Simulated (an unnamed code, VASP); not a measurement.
# TaGe2N4 (TaGe2N4 monolayer): VASP beside the unnamed code, part 2 of 2

Aim: how closely do two programs agree when they are given the same cell, functional and k mesh? Of the first pair: The structure shown is the start of the unnamed-code relaxation below; VASP solves that cell, so the two are compared at the walk's first step.

VASP 6.6.1 and the unnamed code.

So far: Starting point; the unnamed code: relaxation, PBE with D3(BJ).

### Step 3. VASP: single point, PBE with D3(BJ), start cell, pair 1

Level of this step: PBE with D3(BJ), spin-polarised from a ferromagnetic start; plane waves and PAW (N, Ge_d, Ta_pv) (VASP).

The same cell, functional, mesh and smearing now go to VASP, with its own data sets.

Lines of VASP's logs that name or quote its potential files are left out.

Contents of INCAR:

```
SYSTEM = TaGe2N4
PREC = Accurate
ENCUT = 520
EDIFF = 1E-06
NELM = 200
ISMEAR = -1
SIGMA = 0.05
LREAL = .FALSE.
ALGO = Normal
GGA = PE
IVDW = 12
NBANDS = 41
ISPIN = 2
MAGMOM = 0.01 0.01 0.01 0.01 0 0 0.24
LASPH = .TRUE.
LMAXMIX = 4
LORBIT = 11
LWAVE = .FALSE.
LCHARG = .FALSE.
ISIF = 2
LDIPOL = .TRUE.
IDIPOL = 3
DIPOL = 0.5 0.5 0.5
LVHAR = .TRUE.
GGA_COMPAT = .FALSE.
NELMDL = -8
KPAR = 2
```

Contents of POSCAR:

```
TaGe2N4
1.0
    3.0200000000      0.0000000000      0.0000000000
   -1.5100000000      2.6153970000      0.0000000000
    0.0000000000      0.0000000000     46.2038130000
N Ge Ta
4 2 1
Direct
    0.0000000000      0.0000000000      0.4177144319
    0.3333333333      0.6666666667      0.4702591104
    0.3333333333      0.6666666667      0.5297408680
    0.0000000000      0.0000000000      0.5822855465
    0.3333333333      0.6666666667      0.4304355573
    0.3333333333      0.6666666667      0.5695644210
    0.0000000000      0.0000000000      0.4999999892
```

Contents of KPOINTS:

```
Automatic mesh
0
Gamma
12 12 1
0 0 0
```

PAW data sets: N, Ge_d and Ta_pv (PBE family, release 64).

Launch:

```bash
$ mpirun -np 2 vasp_std
```

Numbers of over 12 decimals in the logs are rounded to 6 here.

Output:

```text
[banner, memory and clock lines left out]
running    2 mpi-ranks, on    1 nodes
 distrk:  each k-point on    1 cores,    2 groups
 distr:  one band on    1 cores,    1 groups

 POSCAR found type information on POSCAR N GeTa
 POSCAR found :  3 types and       7 ions
 LDA part: xc-table for (Slater+PW92), standard interpolation
 POSCAR, INCAR and KPOINTS ok, starting setup
 FFT: planning ... GRIDC
 FFT: planning ... GRID_SOFT
 FFT: planning ... GRID
 WAVECAR not read
 entering main loop
       N       E                     dE             d eps       ncg     rms          rms(c)
DAV:   1     0.595710736701E+03    0.59571E+03   -0.28332E+04  4084   0.173E+03
DAV:   2     0.317506261952E+02   -0.56396E+03   -0.54407E+03  3885   0.509E+02
DAV:   3    -0.604639395483E+02   -0.92215E+02   -0.91268E+02  4365   0.164E+02
DAV:   4    -0.653324366029E+02   -0.48685E+01   -0.48326E+01  4093   0.498E+01
DAV:   5    -0.655170175623E+02   -0.18458E+00   -0.18433E+00  4687   0.815E+00
DAV:   6    -0.655209137262E+02   -0.38962E-02   -0.38948E-02  4680   0.105E+00
DAV:   7    -0.655210050049E+02   -0.91279E-04   -0.91266E-04  4696   0.143E-01
DAV:   8    -0.655210088220E+02   -0.38170E-05   -0.38167E-05  4607   0.266E-02    0.260E+01
DAV:   9    -0.564516290306E+02    0.90694E+01   -0.35143E+01  4517   0.468E+01    0.976E+00
DAV:  10    -0.561564290744E+02    0.29520E+00   -0.47875E+00  3645   0.106E+01    0.704E+00
DAV:  11    -0.560056363143E+02    0.15079E+00   -0.49853E-01  4118   0.610E+00    0.106E+00
DAV:  12    -0.559974033124E+02    0.82330E-02   -0.95267E-02  3903   0.213E+00    0.442E-01
DAV:  13    -0.559977690674E+02   -0.36575E-03   -0.16125E-02  4707   0.677E-01    0.321E-01
DAV:  14    -0.559979344283E+02   -0.16536E-03   -0.12095E-03  3787   0.222E-01    0.181E-01
[...]
DAV:  33    -0.560026453760E+02   -0.52251E-04   -0.28889E-07  2782   0.293E-03    0.115E-03
DAV:  34    -0.560027029092E+02   -0.57533E-04   -0.25020E-07  2593   0.212E-03    0.771E-04
DAV:  35    -0.560027193625E+02   -0.16453E-04   -0.11797E-07  2617   0.140E-03    0.475E-04
DAV:  36    -0.560027292447E+02   -0.98822E-05   -0.45996E-08  2567   0.939E-04    0.243E-04
DAV:  37    -0.560027328868E+02   -0.36421E-05   -0.30256E-08  2649   0.748E-04    0.243E-04
DAV:  38    -0.560027342322E+02   -0.13454E-05   -0.98264E-09  2688   0.463E-04    0.175E-04
DAV:  39    -0.560027354658E+02   -0.12336E-05   -0.55626E-09  2452   0.338E-04    0.718E-05
DAV:  40    -0.560027360171E+02   -0.55125E-06   -0.38798E-09  2494   0.239E-04
   1 F= -.57674036E+02 E0= -.57664068E+02  d E =-.199368E-01  mag=     0.1712
```

From OUTCAR (step 3):

```text
ion  position               nearest neighbor table
   1  0.000  0.000  0.418-   5 1.84   5 1.84   5 1.84
   2  0.333  0.667  0.470-   5 1.84   7 2.22   7 2.22   7 2.22
   3  0.333  0.667  0.530-   6 1.84   7 2.22   7 2.22   7 2.22
   4  0.000  0.000  0.582-   6 1.84   6 1.84   6 1.84
   5  0.333  0.667  0.430-   2 1.84   1 1.84   1 1.84   1 1.84
   6  0.333  0.667  0.570-   3 1.84   4 1.84   4 1.84   4 1.84
   7  0.000  0.000  0.500-   2 2.22   3 2.22   2 2.22   3 2.22   2 2.22   3 2.22

  LATTYP: Found a hexagonal cell.
 ALAT       =     3.0200000000
 C/A-ratio  =    15.2992758278

 Subroutine GETGRP returns: Found 12 space group operations
 (whereof 12 operations were pure point group operations)

The static configuration has the point symmetry D_3h.

 Found     19 irreducible k-points:

   k-points           NKPTS =     19   k-points in BZ     NKDIM =     19   number of bands    NBANDS=     41

   dimension x,y,z NGX =    24 NGY =   24 NGZ =  350
   dimension x,y,z NGXF=    48 NGYF=   48 NGZF=  700

   ENCUT  =  520.0 eV  38.22 Ry    6.18 a.u.   5.62  5.62 85.91*2*pi/ulx,y,z

   NELECT =      59.0000    total number of electrons

 k-points in reciprocal lattice and weights: Automatic mesh
   0.00000000  0.00000000  0.00000000       0.007
   0.08333333  0.00000000  0.00000000       0.042
   0.16666667  0.00000000  0.00000000       0.042
   0.25000000  0.00000000  0.00000000       0.042
   0.33333333  0.00000000  0.00000000       0.042
   0.41666667  0.00000000  0.00000000       0.042
   0.50000000  0.00000000  0.00000000       0.021
   0.08333333  0.08333333  0.00000000       0.042
   0.16666667  0.08333333  0.00000000       0.083
[...]
0.33333333  0.25000000  0.00000000       0.083
   0.33333333  0.33333333  0.00000000       0.014

 dipolmoment           0.000000      0.000000      0.000019 electrons x Angstroem

 average (electrostatic) potential at core
       1 -71.9137       2 -71.2333       3 -71.2332       4 -71.9134       5 -82.8320
       6 -82.8318       7 -46.0241

 E-fermi :  -3.1291

 spin component 1
 k-point     1 :       0.0000    0.0000    0.0000
  band No.  band energies     occupation
    ...
     25      -5.5488      1.00000
     26      -5.5488      1.00000
     27      -4.8119      1.00000
     28      -4.4484      1.00000
     29      -4.4484      1.00000
     30      -2.8408      0.00312
     31      -0.7048      0.00000
     32      -0.4272      0.00000
     33       0.2655      0.00000
     34       0.2655      0.00000
    ...

 k-point     2 :       0.0833    0.0000    0.0000
  band No.  band energies     occupation
    ...
     25      -5.8957      1.00000
     26      -5.4873      1.00000
     27      -4.8658      1.00000
     28      -4.5717      1.00000
     29      -4.4850      1.00000
     30      -2.7000      0.00019
     31      -0.5936      0.00000
     32      -0.3712      0.00000
     33       0.3022      0.00000
     34       0.6429      0.00000
    ...

 k-point     3 :       0.1667    0.0000    0.0000
  band No.  band energies     occupation
    ...
     25      -5.9448      1.00000
     26      -5.2353      1.00000
     27      -5.1657      1.00000
     28      -4.8829      1.00000
     29      -4.6550      1.00000
     30      -2.8518      0.00389
     31      -0.5677      0.00000
     32       0.1229      0.00000
     33       0.4408      0.00000
     34       1.3018      0.00000
    ...

 k-point     4 :       0.2500    0.0000    0.0000
  band No.  band energies     occupation
    ...
     26      -5.6356      1.00000
     27      -5.2604      1.00000
     28      -4.8773      1.00000
     29      -4.8710      1.00000
     30      -3.2598      0.93178
     31      -0.3379      0.00000
     32       0.3128      0.00000
     33       0.7582      0.00000
     34       1.6036      0.00000
     35       2.0552      0.00000
    ...

 k-point     5 :       0.3333    0.0000    0.0000
  band No.  band energies     occupation
    ...
     26      -5.5964      1.00000
     27      -5.4742      1.00000
     28      -5.0302      1.00000
     29      -4.5618      1.00000
     30      -3.4875      0.99923
     31      -0.1193      0.00000
     32       0.2297      0.00000
     33       1.2981      0.00000
     34       1.3677      0.00000
     35       2.0526      0.00000
    ...

 k-point     6 :       0.4167    0.0000    0.0000
  band No.  band energies     occupation
    ...
     26      -5.8218      1.00000
     27      -5.2760      1.00000
     28      -5.1292      1.00000
     29      -4.3704      1.00000
     30      -3.5541      0.99980
     31      -0.1119      0.00000
     32       0.0416      0.00000
     33       1.5146      0.00000
     34       1.9124      0.00000
     35       2.0095      0.00000
    ...

 Edisp (eV)   -1.67130

  Total       1.92750     1.92750    -6.29366     0.00000     0.00000     0.00000
  in kB       8.46218     8.46218   -27.63066     0.00000     0.00000     0.00000
  external pressure =       -3.57 kB  Pullay stress =        0.00 kB

  energy-cutoff  :      520.00
  volume of cell :      364.94
      direct lattice vectors                 reciprocal lattice vectors
     3.020000000  0.000000000  0.000000000     0.331125828  0.191175565  0.000000000
    -1.510000000  2.615397000  0.000000000     0.000000000  0.382351131  0.000000000
     0.000000000  0.000000000 46.203813000     0.000000000  0.000000000  0.021643235

 POSITION                                       TOTAL-FORCE (eV/Angst)
 -----------------------------------------------------------------------------------
      0.00000      0.00000     19.30000         0.000000     -0.000000     -0.467985
     -0.00000      1.74360     21.72776         0.000000      0.000000      3.297403
     -0.00000      1.74360     24.47605        -0.000000      0.000000     -3.297403
      0.00000      0.00000     26.90381        -0.000000     -0.000000      0.467985
     -0.00000      1.74360     19.88776        -0.000000     -0.000000      0.113522
     -0.00000      1.74360     26.31605        -0.000000      0.000000     -0.113522
      0.00000      0.00000     23.10191         0.000000      0.000000     -0.000000
 -----------------------------------------------------------------------------------
    total drift:                                0.000001     -0.000001      0.004343

  FREE ENERGIE OF THE ION-ELECTRON SYSTEM (eV)
  ---------------------------------------------------
  free  energy   TOTEN  =       -57.6740362029 eV

  energy  without entropy=      -57.6540993651  energy(sigma->0) =      -57.66406778

 vacuum level on the upper side and lower side of the slab         2.651         2.651

 total charge
# of ion       s       p       d       tot
------------------------------------------
    1        1.239   2.553   0.000   3.793
    2        1.235   2.499   0.000   3.734
    3        1.235   2.499   0.000   3.734
    4        1.239   2.553   0.000   3.793
    5        1.017   1.377  10.365  12.760
    6        1.017   1.377  10.365  12.760
    7        0.301   6.248   2.226   8.775
--------------------------------------------------
tot          7.284  19.107  22.956  49.347

 magnetization (x)
# of ion       s       p       d       tot
------------------------------------------
    1        0.000   0.001   0.000   0.001
    2       -0.000   0.003   0.000   0.002
    3       -0.000   0.003   0.000   0.002
    4        0.000   0.001   0.000   0.001
    5        0.000   0.001   0.000   0.002
    6        0.000   0.001   0.000   0.002
    7        0.002   0.005   0.102   0.109
--------------------------------------------------
tot          0.002   0.014   0.103   0.119

[... 6 further parts left out ...]
```

### Step 4. Differences

Known differences besides the potentials themselves: VASP starts from the moments at which the unnamed code ended; the unnamed code cuts the interaction across the vacuum, VASP repeats the sheet with a dipole correction (LDIPOL); the data sets hold 61 valence electrons in the unnamed code (on its default PAW (the set named soft_2) files) and 59 in VASP; the cutoff is 420 eV in the unnamed code and 520 eV in VASP. Total energies have different zeros and are not compared.

Forces (eV/Å; atoms numbered as in POSCAR):

```csv
atom,"unnamed code x, y, z","VASP x, y, z"
N1,"0.000, 0.000, -0.501","0.000, 0.000, -0.468"
N2,"0.000, 0.000, 3.374","0.000, 0.000, 3.297"
N3,"0.000, 0.000, -3.374","0.000, 0.000, -3.297"
N4,"0.000, 0.000, 0.501","0.000, 0.000, 0.468"
Ge5,"0.000, 0.000, 0.126","0.000, 0.000, 0.114"
Ge6,"0.000, 0.000, -0.126","0.000, 0.000, -0.114"
Ta7,"0.000, 0.000, 0.000","0.000, 0.000, 0.000"
```

The forces differ by 26 meV/Å r.m.s., which is 2.5 % of the r.m.s. force of 1.028 eV/Å (both taken over all components). At the cell compared the moments add up to 0.70 μB in the unnamed code and 0.12 μB in VASP, so unlike magnetic states are compared. Where the cell holds vacuum, a pressure given here is an average over it and none of the material.

### Step 5. The unnamed code: relaxation, PBE with D3(BJ)

This run makes the geometry at which the two programs are then compared.

The structure compared here is the end of the unnamed-code relaxation.

This is the run of step 2 again, met here at its other cell.

### Step 6. VASP: single point, PBE with D3(BJ), relaxed cell, pair 2

The same cell, functional, mesh and smearing now go to VASP, with its own data sets.

INCAR is that of step 3.

Contents of POSCAR:

```
TaGe2N4
1.0
    3.0573468302      0.0000000000      0.0000000000
   -1.5286734151      2.6477400231      0.0000000000
    0.0000000000      0.0000000000     46.2038125637
N Ge Ta
4 2 1
Direct
    0.0000000000      0.0000000000      0.4197180550
    0.3333333333      0.6666666667      0.4735931798
    0.3333333333      0.6666666667      0.5264068202
    0.0000000000      0.0000000000      0.5802819450
    0.3333333333      0.6666666667      0.4330003107
    0.3333333333      0.6666666667      0.5669996893
    0.0000000000      0.0000000000      0.5000000000
```

KPOINTS is that of step 3.

Launch:

```bash
$ mpirun -np 2 vasp_std
```

Output:

```text
[... set-up lines as in an earlier step ...]
 entering main loop
       N       E                     dE             d eps       ncg     rms          rms(c)
DAV:   1     0.599364841893E+03    0.59936E+03   -0.28197E+04  3984   0.170E+03
DAV:   2     0.331536763191E+02   -0.56621E+03   -0.54690E+03  3897   0.499E+02
DAV:   3    -0.607452879653E+02   -0.93899E+02   -0.93150E+02  4329   0.164E+02
DAV:   4    -0.656205727382E+02   -0.48753E+01   -0.48406E+01  4149   0.491E+01
[...]
DAV:  67    -0.565252913515E+02   -0.26994E-05   -0.47012E-07  2643   0.246E-03    0.218E-03
DAV:  68    -0.565252923644E+02   -0.10129E-05   -0.35776E-07  2542   0.221E-03    0.146E-03
DAV:  69    -0.565252932594E+02   -0.89496E-06   -0.14477E-07  2480   0.152E-03
   1 F= -.58192884E+02 E0= -.58184345E+02  d E =-.170771E-01  mag=     0.6779
```

Parts of OUTCAR (step 6):

```text
 Edisp (eV)   -1.66759

  Total      -0.02818    -0.02818    -0.05295     0.00000    -0.00000     0.00000
  in kB      -0.12070    -0.12070    -0.22682     0.00000    -0.00000     0.00000
  external pressure =       -0.16 kB  Pullay stress =        0.00 kB

 POSITION                                       TOTAL-FORCE (eV/Angst)
 -----------------------------------------------------------------------------------
      0.00000      0.00000     19.39257        -0.000000     -0.000000      0.028899
     -0.00000      1.76516     21.88181         0.000000     -0.000000     -0.066057
     -0.00000      1.76516     24.32200         0.000000      0.000000      0.066057
      0.00000      0.00000     26.81124        -0.000000     -0.000000     -0.028899
     -0.00000      1.76516     20.00627         0.000000      0.000000     -0.012591
     -0.00000      1.76516     26.19755         0.000000      0.000000      0.012591
      0.00000      0.00000     23.10191         0.000000      0.000000      0.000000
 -----------------------------------------------------------------------------------
    total drift:                                0.000002     -0.000001     -0.000000

  FREE ENERGIE OF THE ION-ELECTRON SYSTEM (eV)
  ---------------------------------------------------
  free  energy   TOTEN  =       -58.1928838164 eV

  energy  without entropy=      -58.1758067108  energy(sigma->0) =      -58.18434526

 magnetization (x)
# of ion       s       p       d       tot
------------------------------------------
    1        0.000   0.006   0.000   0.006
    2       -0.001   0.004   0.000   0.003
    3       -0.001   0.004   0.000   0.003
    4        0.000   0.006   0.000   0.006
    5        0.002   0.004   0.001   0.008
    6        0.002   0.004   0.001   0.008
    7        0.006   0.018   0.407   0.430
--------------------------------------------------
tot          0.008   0.046   0.410   0.463

[... 1 part as in an earlier step ...]

[... 2 further parts left out ...]
[key lines of the parts left out:]
E-fermi :  -2.8154
```

### Step 7. Differences

What differs besides the data sets and the points named for the pairs above, as far as they apply: the data sets hold 61 valence electrons in the unnamed code (on its default PAW (the set named soft_2) files) and 59 in VASP; site moments are counted in spheres of each program's own size. Total energies have different zeros and are not compared.

Both answers:

| quantity | unnamed code | VASP | difference |
| --- | --- | --- | --- |
| total moment (μB) | 0.68 | 0.68 | 0.00 |
| moment on Ta7 (μB) | 0.24 | 0.43 | -0.19 |

Forces (eV/Å; atoms numbered as in POSCAR):

| atom | unnamed code x, y, z | VASP x, y, z |
| --- | --- | --- |
| N1 | 0.000, 0.000, 0.000 | 0.000, 0.000, 0.029 |
| N2 | 0.000, 0.000, 0.000 | 0.000, 0.000, -0.066 |
| N3 | 0.000, 0.000, 0.000 | 0.000, 0.000, 0.066 |
| N4 | 0.000, 0.000, 0.000 | 0.000, 0.000, -0.029 |
| Ge5 | 0.000, 0.000, 0.001 | 0.000, 0.000, -0.013 |
| Ge6 | 0.000, 0.000, -0.001 | 0.000, 0.000, 0.013 |
| Ta7 | 0.000, 0.000, 0.000 | 0.000, 0.000, 0.000 |

The forces differ by 23 meV/Å r.m.s., where the r.m.s. force is 0.000 eV/Å in the unnamed code and 0.023 eV/Å in VASP: the atoms lie near their places of rest in the unnamed code, so a percentage would say little (all taken over all components). Where the cell holds vacuum, a pressure given here is an average over it and none of the material. The total moments and the pattern agree; the site moments differ because the programs count them in spheres of different size.

### Step 8. What the set-up changes

Further runs change the set-up of one program: the unnamed code's method, potentials or start, or VASP's data sets, cutoff or form of LDA. The table gives the unnamed code less VASP for each quantity, since a change that brings one quantity closer may part another.

```csv
run,r.m.s. force difference (meV/Å),total moment (μB)
as above,23,0.0047
"VASP with the data sets N, Ge_d and Ta_sv_GW",16,-0.0020
```

### Step 9. Outcome

```json
{
  "r.m.s. force difference (single point, PBE with D3(BJ), start cell, pair 1)": "2.5 % of the r.m.s. force",
  "r.m.s. force difference (single point, PBE with D3(BJ), relaxed cell, pair 2)": "23 meV/Å"
}
```

What this shows: The r.m.s. force difference is 23 meV/Å (single point, PBE with D3(BJ), relaxed cell, pair 2), beyond the 12 meV/Å picked in this series as the mark of a large difference. The data sets hold unlike numbers of valence electrons (61 in the unnamed code and 59 in VASP), so part of the differences may come from the potentials. The single point, PBE with D3(BJ), start cell, pair 1 pair compares unlike magnetic states, so its differences don't measure the programs. Single point, PBE with D3(BJ), relaxed cell, pair 2, VASP with the data sets N, Ge_d and Ta_sv_GW: r.m.s. force difference goes from 23 to 16 meV/Å; the difference in total moment goes from 0.0047 to -0.0020 μB. How closely two codes agree says nothing of how well the functional describes the real material.

[Lines on the potential files, build, host, timing and source positions are cut from VASP's logs without a mark.]

[Logs are printed without paths, hosts, clocks, repeated set-up lines and the standing remarks that a program may print on its own settings, such as how far it seeks lower states.]

[Hosts, paths, dates, database ids (printed as entryN), source tags and the programs' standing remarks are cut or masked in the printed files.]

[VASP runs that did not converge can be left out without a line of their own.]
